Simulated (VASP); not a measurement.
# Ti3Pd (Pm-3m) in VASP: notebook

The runs below take Ti3Pd through single point, with PBE.

Program: VASP 6.6.1. These are calculated values, not measurements. Logs are shortened: lines on timing, memory, paths and dates and some standing lists are left out, and cuts for length are marked.

## Step 1: The cell of the first run

Symmetry: Pm-3m, No. 221, cubic system. Conventional cell: a = 4.104 Å, b = 4.104 Å, c = 4.104 Å, α = 90.00°, β = 90.00°, γ = 90.00°. Ti (site symmetry 4/mmm) has 8 Ti at 2.90 Å and 4 Pd at 2.90 Å within 3.8 Å. Pd (site symmetry m-3m) has 12 Ti at 2.90 Å within 3.8 Å.

## Step 2: Single point, PBE

INCAR

```
SYSTEM = Ti3Pd
  PREC = Accurate
  ENCUT = 500
  EDIFF = 1E-6
  ISMEAR = 1
  SIGMA = 0.0127
  LREAL = .False.
  LASPH = .True.
  NELM = 120
  ALGO = Normal
  ISIF = 2
  LWAVE = .False.
  LCHARG = .False.
  GGA = PE
  NBANDS = 31
  GGA_COMPAT = .False.
```

KPOINTS

```
regular mesh
0
Gamma
  5 5 5
  0 0 0
```

POSCAR

```
Ti3Pd
1.0
    4.1038750000      0.0000000000      0.0000000000
    0.0000000000      4.1038750000      0.0000000000
    0.0000000000      0.0000000000      4.1038750000
Ti Pd
3 1
Direct
    0.0000000000      0.5000000000      0.5000000000
    0.5000000000      0.0000000000      0.5000000000
    0.5000000000      0.5000000000      0.0000000000
    0.0000000000      0.0000000000      0.0000000000
```

Potentials or basis: VASP PAW PBE potentials, release 64 (Ti_sv, Pd).

Launch:

```
cat potpaw_PBE.64/Ti_sv/POTCAR potpaw_PBE.64/Pd/POTCAR > POTCAR
mpirun -np 1 vasp_std > vasp.out
```

OUTCAR:

```text
SYSTEM = Ti3Pd
   PREC = Accurate
   ENCUT = 500
   EDIFF = 1E-6
   ISMEAR = 1
   LREAL = .False.
   LASPH = .True.
   NELM = 120
   ISIF = 2
   GGA = PE

 ion  position               nearest neighbor table
   1  0.000  0.500  0.500-   2 2.90   3 2.90   4 2.90   3 2.90   4 2.90   2 2.90   4 2.90   4 2.90
                             2 2.90   3 2.90   3 2.90   2 2.90
   2  0.500  0.000  0.500-   1 2.90   3 2.90   4 2.90   3 2.90   4 2.90   1 2.90   3 2.90   3 2.90
                             1 2.90   4 2.90   4 2.90   1 2.90
   3  0.500  0.500  0.000-   1 2.90   2 2.90   4 2.90   1 2.90   2 2.90   2 2.90   4 2.90   2 2.90
                             1 2.90   4 2.90   1 2.90   4 2.90
   4  0.000  0.000  0.000-   1 2.90   2 2.90   3 2.90   1 2.90   2 2.90   1 2.90   3 2.90   1 2.90
                             2 2.90   3 2.90   2 2.90   3 2.90

  LATTYP: Found a simple cubic cell.
 ALAT       =     4.1038750000

  Lattice vectors:

 A1 = (   4.1038750000,   0.0000000000,   0.0000000000)
 A2 = (   0.0000000000,   4.1038750000,   0.0000000000)
 A3 = (   0.0000000000,   0.0000000000,   4.1038750000)

Analysis of symmetry for initial positions (statically):
=====================================================================
 Subroutine PRICEL returns:
 Original cell was already a primitive cell.

 Routine SETGRP: Setting up the symmetry group for a
 simple cubic supercell.

 Subroutine GETGRP returns: Found 48 space group operations
 (whereof 48 operations were pure point group operations)
 out of a pool of 48 trial point group operations.

The static configuration has the point symmetry O_h .

Analysis of symmetry for dynamics (positions and initial velocities):
=====================================================================
 Subroutine PRICEL returns:
 Original cell was already a primitive cell.

 Routine SETGRP: Setting up the symmetry group for a
 simple cubic supercell.

 Subroutine GETGRP returns: Found 48 space group operations
 (whereof 48 operations were pure point group operations)
 out of a pool of 48 trial point group operations.

The dynamic configuration has the point symmetry O_h .

 Subroutine INISYM returns: Found 48 space group operations
 (whereof 48 operations are pure point group operations),
 and found     1 'primitive' translations

----------------------------------------------------------------------------------------

                                     Primitive cell

  volume of cell :      69.1166

  direct lattice vectors                    reciprocal lattice vectors
     4.103875000  0.000000000  0.000000000     0.243672139  0.000000000  0.000000000
     0.000000000  4.103875000  0.000000000     0.000000000  0.243672139  0.000000000
     0.000000000  0.000000000  4.103875000     0.000000000  0.000000000  0.243672139

  length of vectors
     4.103875000  4.103875000  4.103875000     0.243672139  0.243672139  0.243672139

  position of ions in fractional coordinates (direct lattice)
     0.000000000  0.500000000  0.500000000
     0.500000000  0.000000000  0.500000000
     0.500000000  0.500000000  0.000000000
     0.000000000  0.000000000  0.000000000

  ion indices of the primitive-cell ions
   primitive index   ion index
                 1           1
                 2           2
                 3           3
                 4           4

----------------------------------------------------------------------------------------

 KPOINTS: regular mesh

Automatic generation of k-mesh.
 Grid dimensions read from file:
 generate k-points for:    5    5    5

 Generating k-lattice:

  Cartesian coordinates                     Fractional coordinates (reciprocal lattice)
     0.048734428  0.000000000  0.000000000     0.200000000  0.000000000  0.000000000
     0.000000000  0.048734428  0.000000000     0.000000000  0.200000000  0.000000000
     0.000000000  0.000000000  0.048734428     0.000000000  0.000000000  0.200000000

  Length of vectors
     0.048734428  0.048734428  0.048734428

  Shift w.r.t. Gamma in fractional coordinates (k-lattice)
     0.000000000  0.000000000  0.000000000

 Subroutine IBZKPT returns following result:
 ===========================================

 Found     10 irreducible k-points:

 Following reciprocal coordinates:
            Coordinates               Weight
  0.000000  0.000000  0.000000      1.000000
  0.200000  0.000000  0.000000      6.000000
  0.400000  0.000000  0.000000      6.000000
  0.200000  0.200000  0.000000     12.000000
  0.400000  0.200000  0.000000     24.000000
  0.400000  0.400000  0.000000     12.000000
  0.200000  0.200000  0.200000      8.000000
  0.400000  0.200000  0.200000     24.000000
  0.400000  0.400000  0.200000     24.000000
  0.400000  0.400000  0.400000      8.000000
   k-points           NKPTS =     10   k-points in BZ     NKDIM =     10   number of bands    NBANDS=     31
   number of dos      NEDOS =    301   number of ions     NIONS =      4
   total plane-waves  NPLWV =  27000
   dimension x,y,z NGX =    30 NGY =   30 NGZ =   30
   dimension x,y,z NGXF=    60 NGYF=   60 NGZF=   60
   ions per type =               3   1
   NGX,Y,Z   is equivalent  to a cutoff of  12.15, 12.15, 12.15 a.u.
   NGXF,Y,Z  is equivalent  to a cutoff of  24.31, 24.31, 24.31 a.u.
 SYSTEM =  Ti3Pd
   PREC   = accura    normal or accurate (medium, high low for compatibility)
   ISTART =      0    job   : 0-new  1-cont  2-samecut
   ICHARG =      2    charge: 1-file 2-atom 10-const
   ISPIN  =      1    spin polarized calculation?
   LNONCOLLINEAR =      F non collinear calculations
   LSORBIT =      F    spin-orbit coupling
   LASPH  =      T    aspherical Exc in radial PAW
   ENCUT  =  500.0 eV  36.75 Ry    6.06 a.u.   7.48  7.48  7.48*2*pi/ulx,y,z
   NELM   =    120;   NELMIN=  2; NELMDL= -5     # of ELM steps
   EDIFF  = 0.1E-05   stopping-criterion for ELM
   LREAL  =      F    real-space projection
   EDIFFG = 0.1E-04   stopping-criterion for IOM
   NSW    =      0    number of steps for IOM
   IBRION =     -1    ionic relax: 0-MD 1-quasi-New 2-CG
   NFREE  =      0    steps in history (QN), initial steepest desc. (CG)
   ISIF   =      2    stress and relaxation
   ISYM   =      2    0-nonsym 1-usesym 2-fastsym
   POTIM  = 0.5000    time-step for ionic-motion
   TEBEG  =    0.0;   TEEND  =   0.0 temperature during run
   PSTRESS=    0.0 pullay stress
   NELECT =      46.0000    total number of electrons
   NUPDOWN=      -1.0000    fix difference up-down
   EMIN   =  10.00;   EMAX   =-10.00  energy-range for DOS
   EFERMI =   0.00;   METHOD = LEGACY
   ISMEAR =     1;   SIGMA  =   0.01  broadening in eV -4-tet -1-fermi 0-gaus
   EFERMI_NEDOS =   21; number of points for ismear=-14 and -15
   IALGO  =     38    algorithm
   IMIX   =      4    mixing-type and parameters
     AMIX     =   0.40;   BMIX     =  1.00
     AMIX_MAG =   1.60;   BMIX_MAG =  1.00
  volume/ion in A,a.u.               =      17.28       116.61
  Fermi-wavevector in a.u.,A,eV,Ry     =   1.429333  2.701047 27.796592  2.042992
  Thomas-Fermi vector in A             =   2.549298
   LORBIT       =      0    0 simple, 1 ext, 2 COOP (PROOUT), +10 PAW based schemes
   GGA     = PE    functional components
   LHFCALC =     F    Hartree Fock is set to
   AEXX    =    0.0000 exact exchange contribution
   IVDW    =     0    specifies the selected vdW correction
   LEPSILON=     F    determine dielectric tensor
   LRPA    =     F    only Hartree local field effects (RPA)
 non-spin polarized calculation
 Methfessel and Paxton  Order N= 1 SIGMA  =   0.01
  energy-cutoff  :      500.00
  volume of cell :       69.12
 maximum number of plane-waves:      1767
 NGX is ok and might be reduce to    30
   NGX = 15   NGY = 15   NGZ = 15

 number of electron      46.0000040 magnetization

 Free energy of the ion-electron system (eV)
  ---------------------------------------------------
  ext. energy  EPLUGINS =         0.00000000
  ---------------------------------------------------
  free energy    TOTEN  =       -29.49523788 eV

  energy without entropy =      -29.49481129  energy(sigma->0) =      -29.49509568

 E-fermi :   8.3618     XC(G=0): -11.7076

 val. band max:        8.3528345285   @ k =   0.4000   0.4000   0.0000
 cond. band min:       8.3663824799   @ k =   0.2000   0.2000   0.0000
 fundamental gap:      0.0135479514
 Fermi energy:         8.3617706552

 k-point     1 :       0.0000    0.0000    0.0000
  band No.  band energies     occupation
      1     -48.5719      2.00000
      2     -48.4501      2.00000
      3     -48.4501      2.00000
      4     -24.9660      2.00000
      5     -24.9660      2.00000
      6     -24.9660      2.00000
[... 23 lines left out ...]
     30      11.0299      0.00000
     31      11.2310      0.00000

 k-point     2 :       0.2000    0.0000    0.0000
  band No.  band energies     occupation
      1     -48.5617      2.00000
      2     -48.4603      2.00000
      3     -48.4500      2.00000
      4     -24.9425      2.00000
      5     -24.9425      2.00000
      6     -24.9301      2.00000
[... 23 lines left out ...]
     30      11.0212      0.00000
     31      11.0213      0.00000

 k-point     3 :       0.4000    0.0000    0.0000
  band No.  band energies     occupation
      1     -48.5378      2.00000
      2     -48.4840      2.00000
      3     -48.4497      2.00000
      4     -24.8930      2.00000
      5     -24.8930      2.00000
      6     -24.8400      2.00000
[... 23 lines left out ...]
     30      10.3469      0.00000
     31      10.5547      0.00000

 k-point     4 :       0.2000    0.2000    0.0000
  band No.  band energies     occupation
      1     -48.5522      2.00000
      2     -48.4640      2.00000
      3     -48.4555      2.00000
      4     -24.9563      2.00000
      5     -24.9183      2.00000
      6     -24.8727      2.00000
[... 159 lines left out ...]
     30      10.6629      0.00000
     31      10.6926      0.00000

 k-point     9 :       0.4000    0.4000    0.2000
  band No.  band energies     occupation
      1     -48.5066      2.00000
      2     -48.4862      2.00000
      3     -48.4776      2.00000
      4     -24.9789      2.00000
      5     -24.9361      2.00000
      6     -24.8722      2.00000
[... 23 lines left out ...]
     30      10.6216      0.00000
     31      10.7159      0.00000

 k-point    10 :       0.4000    0.4000    0.4000
  band No.  band energies     occupation
      1     -48.4977      2.00000
      2     -48.4861      2.00000
      3     -48.4861      2.00000
      4     -25.0448      2.00000
      5     -24.9395      2.00000
      6     -24.9375      2.00000
[... 23 lines left out ...]
     30      10.7229      0.00000
     31      10.9618      0.00000

------------------------ aborting loop because EDIFF is reached ----------------------------------------

  FORCE on cell =-STRESS in cart. coord.  units (eV):
  Direction    XX          YY          ZZ          XY          YZ          ZX
  --------------------------------------------------------------------------------------
  -------------------------------------------------------------------------------------
  Total       -2.4915571     -2.4915571     -2.4915571     -0.0000000      0.0000000      0.0000000
  in kB      -57.7562582    -57.7562582    -57.7562582     -0.0000000      0.0000000      0.0000000
  external PRESSURE =     -57.7562582 kB  Pullay stress =       0.0000000 kB

 VOLUME and BASIS-vectors are now :
 -----------------------------------------------------------------------------
  energy-cutoff  :      500.00
  volume of cell :       69.12
      direct lattice vectors                 reciprocal lattice vectors
     4.103875000  0.000000000  0.000000000     0.243672139  0.000000000  0.000000000
     0.000000000  4.103875000  0.000000000     0.000000000  0.243672139  0.000000000
     0.000000000  0.000000000  4.103875000     0.000000000  0.000000000  0.243672139

 POSITION                                       TOTAL-FORCE (eV/Angst)
 -----------------------------------------------------------------------------------
      0.00000      2.05194      2.05194         0.000000      0.000000      0.000000
      2.05194      0.00000      2.05194         0.000000      0.000000      0.000000
      2.05194      2.05194      0.00000         0.000000      0.000000      0.000000
      0.00000      0.00000      0.00000         0.000000      0.000000      0.000000
 -----------------------------------------------------------------------------------
    total drift:                                0.000000      0.000000     -0.000000

  FREE ENERGIE OF THE ION-ELECTRON SYSTEM (eV)
  ---------------------------------------------------
  free  energy   TOTEN  =       -29.4952378796 eV

  energy  without entropy=      -29.4948112894  energy(sigma->0) =      -29.49509568
```

Run time: 21 s. Hardware: 1 thread of Intel Xeon 8481C, shared host; peak memory 0.17 GiB.

Results:

- Free energy: -29.4952 eV
- Pressure: -5.8 GPa
- Band gap on the k mesh: zero (bands 23 and 24 overlap by 0.63 eV)

Caveat: the cell stands under tension.

## Step 3: Single point, PBE

INCAR

```
ALGO = Normal
EDIFF = 1E-6
ENCUT = 500
GGA = PE
GGA_COMPAT = F
ISIF = 2
ISMEAR = -4
LASPH = T
LCHARG = F
LREAL = F
LWAVE = F
NBANDS = 31
NELM = 120
PREC = Accurate
SIGMA = 0.1
```

KPOINTS

```
k-points
0
Gamma
  5 5 5
```

POSCAR is that of step 2.

Potentials or basis: VASP PAW PBE potentials, release 64 (Ti_sv, Pd).

Launch:

```
cat potpaw_PBE.64/Ti_sv/POTCAR potpaw_PBE.64/Pd/POTCAR > POTCAR
mpirun -np 1 vasp_std > vasp.out
```

Wall time 29 s (1 thread of Intel Xeon 8481C, shared host); peak memory 0.17 GiB.

Results (log left out):

* Free energy: -29.4694 eV
* Pressure: -5.5 GPa
* Band gap on the k mesh: zero (bands 23 and 24 overlap by 0.63 eV)

Levels at points of the mesh, in eV from the Fermi level:
| k point | band 19 | band 20 | band 21 | band 22 | band 23 | band 24 | band 25 | band 26 | band 27 | band 28 |
| --- | --- | --- | --- | --- | --- | --- | --- | --- | --- | --- |
| (0.00, 0.00, 0.00) | -2.80 | -0.33 | -0.33 | -0.33 | 0.56 | 0.56 | 2.38 | 2.38 | 2.38 | 2.67 |

Caveat: the cell stands under tension; tetrahedron occupations give inexact forces and stress in metals.
